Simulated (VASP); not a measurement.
OSZICAR of a VASP run on CsCl (CsCl type):

OSZICAR:
```
       N       E                     dE             d eps       ncg     rms          rms(c)
DAV:   1     0.664193781401E+02    0.66419E+02   -0.66785E+03   960   0.109E+03
DAV:   2    -0.318937825376E+02   -0.98313E+02   -0.91350E+02  1452   0.189E+02
DAV:   3    -0.394858385173E+02   -0.75921E+01   -0.75593E+01  1200   0.593E+01
DAV:   4    -0.395698057401E+02   -0.83967E-01   -0.83924E-01  1136   0.755E+00
DAV:   5    -0.395709630125E+02   -0.11573E-02   -0.11571E-02  1232   0.894E-01    0.234E+00
DAV:   6    -0.361797291314E+02    0.33912E+01   -0.89770E-01  1088   0.806E+00    0.273E+00
DAV:   7    -0.348757489436E+02    0.13040E+01   -0.48245E-01  1148   0.593E+00    0.706E-01
DAV:   8    -0.357438235147E+02   -0.86807E+00   -0.46156E-01   980   0.618E+00    0.101E+00
DAV:   9    -0.356451816369E+02    0.98642E-01   -0.29465E-01   960   0.682E+00    0.540E-01
DAV:  10    -0.355040577197E+02    0.14112E+00   -0.27789E-01   960   0.567E+00    0.976E-02
DAV:  11    -0.354958979146E+02    0.81598E-02   -0.16239E-02  1040   0.188E+00    0.150E-01
DAV:  12    -0.354992609771E+02   -0.33631E-02   -0.12287E-02   984   0.157E+00    0.150E-01
DAV:  13    -0.355040339483E+02   -0.47730E-02   -0.94327E-03   988   0.132E+00    0.552E-02
DAV:  14    -0.355079949834E+02   -0.39610E-02   -0.18416E-03  1040   0.678E-01    0.698E-03
DAV:  15    -0.355079995531E+02   -0.45697E-05   -0.11152E-05  1176   0.374E-02    0.390E-03
DAV:  16    -0.355080089210E+02   -0.93679E-05   -0.41612E-06  1056   0.272E-02    0.252E-03
DAV:  17    -0.355080037524E+02    0.51686E-05   -0.70659E-06  1088   0.282E-02    0.209E-03
DAV:  18    -0.355080114320E+02   -0.76796E-05   -0.71514E-06  1048   0.342E-02    0.108E-03
DAV:  19    -0.355080114025E+02    0.29513E-07   -0.14214E-07   876   0.465E-03
   1 F= -.35508011E+02 E0= -.35508011E+02  d E =-.355080E+02
```

Which electronic solver shows in the log?

It is blocked Davidson (ALGO = Normal, or the opening steps of other solvers). The INCAR had ALGO = Normal.

Can the final energy be trusted as converged?

The run converged. It stopped with EDIFF = 1E-7, NELM = 100, NSW = 30 and EDIFFG = -0.01 after 1 ionic step (r2SCAN meta-GGA, plane waves, VASP's PBE PAW potentials (set 64)).

The compound is CsCl in the CsCl type structure. This cell was strained or had an atom moved on purpose.
